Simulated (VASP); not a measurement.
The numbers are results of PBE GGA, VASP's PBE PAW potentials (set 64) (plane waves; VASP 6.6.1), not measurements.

The input files of a VASP run:

INCAR:
```
# general
SYSTEM =Mg36Se36
PREC   =Normal
ENCUT  =400
LREAL  =Auto   # projection in real space or not
LASPH  =.TRUE.   # aspherical one-centre terms
SYMPREC=1E-4

# electronic loop
EDIFF  =1E-6   # SCF stop (eV)
NELM   =100   # most electronic steps
NELMIN =4
ALGO   =Fast
LMAXMIX=4

# smearing
ISMEAR =0
SIGMA  =0.05

# functional
GGA    =PE   # PBE

# output
LWAVE  =.FALSE.
LCHARG =.FALSE.
LORBIT =11
LVHAR  =.TRUE.
```

**KPOINTS**
```
Automatic
0
gamma
1 1 1
```

### POSCAR
```
Mg36Se36
27.4562720
  0.4648454889   0.0000000000   0.0000000000
 -0.2324227445   0.4025679730   0.0000000000
  0.0000000000   0.0000000000   0.5000000002
Mg Se
36 36
Cartesian
  0.0774741707   0.0447297301   0.1245775000
 -0.0000000000   0.0894594601   0.2495775001
  0.0774741707   0.0447297301   0.3745775001
 -0.0000000000   0.0894594601   0.4995775002
 -0.0000000000   0.1789189202   0.1245775000
 -0.0774744031   0.2236490528   0.2495775001
 -0.0000000000   0.1789189202   0.3745775001
 -0.0774744031   0.2236490528   0.4995775002
 -0.0774744031   0.3131085129   0.1245775000
 -0.1549485738   0.3578382430   0.2495775001
 -0.0774744031   0.3131085129   0.3745775001
 -0.1549485738   0.3578382430   0.4995775002
  0.2324229769   0.0447297301   0.1245775000
  0.1549483414   0.0894594601   0.2495775001
  0.2324229769   0.0447297301   0.3745775001
  0.1549483414   0.0894594601   0.4995775002
  0.1549488062   0.1789189202   0.1245775000
  0.0774739383   0.2236490528   0.2495775001
  0.1549488062   0.1789189202   0.3745775001
  0.0774739383   0.2236490528   0.4995775002
  0.0774744031   0.3131085129   0.1245775000
 -0.0000002324   0.3578382430   0.2495775001
  0.0774744031   0.3131085129   0.3745775001
 -0.0000002324   0.3578382430   0.4995775002
  0.3873713182   0.0447297301   0.1245775000
  0.3098971476   0.0894594601   0.2495775001
  0.3873713182   0.0447297301   0.3745775001
  0.3098971476   0.0894594601   0.4995775002
  0.3098971476   0.1789189202   0.1245775000
  0.2324227445   0.2236490528   0.2495775001
  0.3098971476   0.1789189202   0.3745775001
  0.2324227445   0.2236490528   0.4995775002
  0.2324227445   0.3131085129   0.1245775000
  0.1549485738   0.3578382430   0.2495775001
  0.2324227445   0.3131085129   0.3745775001
  0.1549485738   0.3578382430   0.4995775002
  0.0774741707   0.0447297301   0.2191725001
 -0.0000000000   0.0894594601   0.0941725000
  0.0774741707   0.0447297301   0.4691725002
 -0.0000000000   0.0894594601   0.3441725001
 -0.0000000000   0.1789189202   0.2191725001
 -0.0774744031   0.2236490528   0.0941725000
 -0.0000000000   0.1789189202   0.4691725002
 -0.0774744031   0.2236490528   0.3441725001
 -0.0774744031   0.3131085129   0.2191725001
 -0.1549485738   0.3578382430   0.0941725000
 -0.0774744031   0.3131085129   0.4691725002
 -0.1549485738   0.3578382430   0.3441725001
  0.2324229769   0.0447297301   0.2191725001
  0.1549483414   0.0894594601   0.0941725000
  0.2324229769   0.0447297301   0.4691725002
  0.1549483414   0.0894594601   0.3441725001
  0.1549488062   0.1789189202   0.2191725001
  0.0774739383   0.2236490528   0.0941725000
  0.1549488062   0.1789189202   0.4691725002
  0.0774739383   0.2236490528   0.3441725001
  0.0774744031   0.3131085129   0.2191725001
 -0.0000002324   0.3578382430   0.0941725000
  0.0774744031   0.3131085129   0.4691725002
 -0.0000002324   0.3578382430   0.3441725001
  0.3873713182   0.0447297301   0.2191725001
  0.3098971476   0.0894594601   0.0941725000
  0.3873713182   0.0447297301   0.4691725002
  0.3098971476   0.0894594601   0.3441725001
  0.3098971476   0.1789189202   0.2191725001
  0.2324227445   0.2236490528   0.0941725000
  0.3098971476   0.1789189202   0.4691725002
  0.2324227445   0.2236490528   0.3441725001
  0.2324227445   0.3131085129   0.2191725001
  0.1549485738   0.3578382430   0.0941725000
  0.2324227445   0.3131085129   0.4691725002
  0.1549485738   0.3578382430   0.3441725001
```

POTCAR, in this order: Mg Se (PBE.64 set). Program: vasp_gam. Read from the step before: WAVECAR.

Output

**OSZICAR**
```
       N       E                     dE             d eps       ncg     rms          rms(c)
DAV:   1    -0.269057441465E+03   -0.26906E+03   -0.77586E-05   380   0.110E-02    0.101E-02
RMM:   2    -0.269057439141E+03    0.23245E-05   -0.79408E-06   401   0.378E-03    0.439E-03
RMM:   3    -0.269057439191E+03   -0.49828E-07   -0.64980E-06   399   0.332E-03    0.146E-03
RMM:   4    -0.269057438952E+03    0.23851E-06   -0.32215E-07   285   0.109E-03
   1 F= -.26905744E+03 E0= -.26905744E+03  d E =-.163728E-13
```

OUTCAR:
```
------------------------ aborting loop because EDIFF is reached ----------------------------------------
  FORCE on cell =-STRESS in cart. coord.  units (eV):
  Direction    XX          YY          ZZ          XY          YZ          ZX
  --------------------------------------------------------------------------------------
  Total        5.5159163      5.5159155     -2.8720069     -0.0000000      0.0000000      0.0000000
  in kB        4.5633701      4.5633695     -2.3760387     -0.0000000      0.0000000      0.0000000
  external PRESSURE =       2.2502336 kB  Pullay stress =       0.0000000 kB
  volume of cell :     1936.61
      direct lattice vectors                 reciprocal lattice vectors
    12.762924182  0.000000000  0.000000000     0.078351950  0.045236523  0.000000000
    -6.381462091 11.053015766  0.000000000     0.000000000  0.090473046  0.000000000
     0.000000000  0.000000000 13.728136005     0.000000000  0.000000000  0.072843101
 POSITION                                       TOTAL-FORCE (eV/Angst)
 -----------------------------------------------------------------------------------
      2.12715      1.22811      3.42043        -0.000000      0.000000     -0.018886
     -0.00000      2.45622      6.85247        -0.000000     -0.000000     -0.018886
      2.12715      1.22811     10.28450        -0.000000      0.000000     -0.018886
     -0.00000      2.45622     13.71654        -0.000000     -0.000000     -0.018886
     -0.00000      4.91245      3.42043        -0.000000      0.000000     -0.018886
     -2.12716      6.14057      6.85247        -0.000000     -0.000000     -0.018886
     -0.00000      4.91245     10.28450        -0.000000      0.000000     -0.018886
     -2.12716      6.14057     13.71654        -0.000000      0.000000     -0.018886
     -2.12716      8.59679      3.42043        -0.000000      0.000000     -0.018886
     -4.25431      9.82490      6.85247        -0.000000     -0.000000     -0.018886
     -2.12716      8.59679     10.28450        -0.000000     -0.000000     -0.018886
     -4.25431      9.82490     13.71654        -0.000000      0.000000     -0.018886
      6.38147      1.22811      3.42043        -0.000000      0.000000     -0.018886
      4.25430      2.45622      6.85247        -0.000000      0.000000     -0.018886
      6.38147      1.22811     10.28450        -0.000000      0.000000     -0.018886
      4.25430      2.45622     13.71654        -0.000000     -0.000000     -0.018886
      4.25432      4.91245      3.42043        -0.000000      0.000000     -0.018886
      2.12715      6.14057      6.85247        -0.000000     -0.000000     -0.018886
      4.25432      4.91245     10.28450        -0.000000      0.000000     -0.018886
      2.12715      6.14057     13.71654        -0.000000      0.000000     -0.018886
      2.12716      8.59679      3.42043        -0.000000      0.000000     -0.018886
     -0.00001      9.82490      6.85247        -0.000000     -0.000000     -0.018886
      2.12716      8.59679     10.28450        -0.000000     -0.000000     -0.018886
     -0.00001      9.82490     13.71654        -0.000000     -0.000000     -0.018886
     10.63577      1.22811      3.42043        -0.000000      0.000000     -0.018886
      8.50862      2.45622      6.85247        -0.000000     -0.000000     -0.018886
     10.63577      1.22811     10.28450        -0.000000      0.000000     -0.018886
      8.50862      2.45622     13.71654        -0.000000     -0.000000     -0.018886
      8.50862      4.91245      3.42043        -0.000000      0.000000     -0.018886
      6.38146      6.14057      6.85247        -0.000000     -0.000000     -0.018886
      8.50862      4.91245     10.28450        -0.000000      0.000000     -0.018886
      6.38146      6.14057     13.71654        -0.000000      0.000000     -0.018886
      6.38146      8.59679      3.42043        -0.000000      0.000000     -0.018886
      4.25431      9.82490      6.85247        -0.000000     -0.000000     -0.018886
      6.38146      8.59679     10.28450        -0.000000     -0.000000     -0.018886
      4.25431      9.82490     13.71654        -0.000000     -0.000000     -0.018886
      2.12715      1.22811      6.01766        -0.000000      0.000000      0.018886
     -0.00000      2.45622      2.58563        -0.000000     -0.000000      0.018886
      2.12715      1.22811     12.88173        -0.000000      0.000000      0.018886
     -0.00000      2.45622      9.44969        -0.000000     -0.000000      0.018886
     -0.00000      4.91245      6.01766         0.000000      0.000000      0.018886
     -2.12716      6.14057      2.58563        -0.000000      0.000000      0.018886
     -0.00000      4.91245     12.88173         0.000000     -0.000000      0.018886
     -2.12716      6.14057      9.44969         0.000000     -0.000000      0.018886
     -2.12716      8.59679      6.01766        -0.000000      0.000000      0.018886
     -4.25431      9.82490      2.58563        -0.000000     -0.000000      0.018886
     -2.12716      8.59679     12.88173        -0.000000      0.000000      0.018886
     -4.25431      9.82490      9.44969         0.000000     -0.000000      0.018886
      6.38147      1.22811      6.01766        -0.000000     -0.000000      0.018886
      4.25430      2.45622      2.58563        -0.000000     -0.000000      0.018886
      6.38147      1.22811     12.88173        -0.000000      0.000000      0.018886
      4.25430      2.45622      9.44969         0.000000     -0.000000      0.018886
      4.25432      4.91245      6.01766         0.000000      0.000000      0.018886
      2.12715      6.14057      2.58563         0.000000      0.000000      0.018886
      4.25432      4.91245     12.88173         0.000000     -0.000000      0.018886
      2.12715      6.14057      9.44969         0.000000     -0.000000      0.018886
      2.12716      8.59679      6.01766         0.000000      0.000000      0.018886
     -0.00001      9.82490      2.58563         0.000000     -0.000000      0.018886
      2.12716      8.59679     12.88173         0.000000      0.000000      0.018886
     -0.00001      9.82490      9.44969         0.000000      0.000000      0.018886
     10.63577      1.22811      6.01766        -0.000000     -0.000000      0.018886
      8.50862      2.45622      2.58563        -0.000000     -0.000000      0.018886
     10.63577      1.22811     12.88173        -0.000000      0.000000      0.018886
      8.50862      2.45622      9.44969         0.000000     -0.000000      0.018886
      8.50862      4.91245      6.01766         0.000000     -0.000000      0.018886
      6.38146      6.14057      2.58563         0.000000      0.000000      0.018886
      8.50862      4.91245     12.88173         0.000000      0.000000      0.018886
      6.38146      6.14057      9.44969         0.000000     -0.000000      0.018886
      6.38146      8.59679      6.01766         0.000000      0.000000      0.018886
      4.25431      9.82490      2.58563        -0.000000     -0.000000      0.018886
      6.38146      8.59679     12.88173        -0.000000      0.000000      0.018886
      4.25431      9.82490      9.44969         0.000000     -0.000000      0.018886
 -----------------------------------------------------------------------------------
    total drift:                                0.000000      0.000000     -0.055591
  FREE ENERGIE OF THE ION-ELECTRON SYSTEM (eV)
  ---------------------------------------------------
  free  energy   TOTEN  =      -269.0574389522 eV

  energy  without entropy=     -269.0574389522  energy(sigma->0) =     -269.05743895

 total charge

# of ion       s       p       d       tot
------------------------------------------
    1        0.163   0.132   0.031   0.326
    2        0.163   0.132   0.031   0.326
    3        0.163   0.132   0.031   0.326
    4        0.163   0.132   0.031   0.326
    5        0.163   0.132   0.031   0.326
    6        0.163   0.132   0.031   0.326
    7        0.163   0.132   0.031   0.326
    8        0.163   0.132   0.031   0.326
    9        0.163   0.132   0.031   0.326
   10        0.163   0.132   0.031   0.326
   11        0.163   0.132   0.031   0.326
   12        0.163   0.132   0.031   0.326
...
```
(Selected blocks of OUTCAR.)

The supercell is sampled at Γ alone, which is coarse: total energies, pressure and levels can be off, energies of defects by several tenths of an eV.

The cell is a supercell, built from a database entry that may be metastable or hypothetical.
